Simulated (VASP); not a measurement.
Consider the following.

```
Sr
1.0
    0.00000     2.13161     2.13161
    2.13161     0.00000     2.13161
    2.13161     2.13161     0.00000
Sr
1
Direct
  0.00000   0.00000   0.00000
```

These are LDA (Ceperley-Alder, Perdew-Zunger), VASP's LDA PAW potentials (set 64) (plane waves; VASP) values and carry that method's errors. Run with 500 eV cut-off, 15×15×15 Γ-centred mesh, first-order Methfessel-Paxton smearing of 0.10 eV, potentials Sr_sv.

Task: The ions, cell shape and volume at an external pressure of 45.0 GPa are relaxed. Predict the relaxed structure.

Result: 
```
Sr
1.0
    0.00000     2.12824     2.12824
    2.12824     0.00000     2.12824
    2.12824     2.12824     0.00000
Sr
1
Direct
  0.00000   0.00000   0.00000
```
Space group Fm-3m (225), at a tolerance of 0.03 Å.

Task: How do energy and volume change from the first to the last step?

Result: The energy (σ→0) changes by +25.6 meV/atom and the volume by -0.5 %, in 3 ionic steps.

The crystal is Sr held in the fcc structure, which is hypothetical at this pressure: real Sr leaves fcc for other phases at much lower pressure. This run relaxes it under an external pressure of 45 GPa. Symmetry was kept, so distortions that lower it aren't found.
